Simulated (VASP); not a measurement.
All values below come from PBE GGA, VASP's PBE PAW potentials (set 64) (plane waves; VASP). For the first row: Settings: 400 eV cut-off, 8×8×8 Γ-centred mesh, tetrahedra with Blöchl corrections, potentials Co Sn_d.

```
system        energy (eV/atom)
------------  ----------------
CoSn (sg191)           -5.5413
Co (hcp)               -7.0363
Sn (beta)              -3.8058
```

The references are the elements' solids at the same level; no temperature or zero-point terms are added.

Q: What is the formation energy per atom of CoSn?

A: The references average (3×(-7.0363) + 3×(-3.8058))/6 = -5.4211 eV, so the formation energy is -5.5413 − (-5.4211) = -0.120 eV/atom.
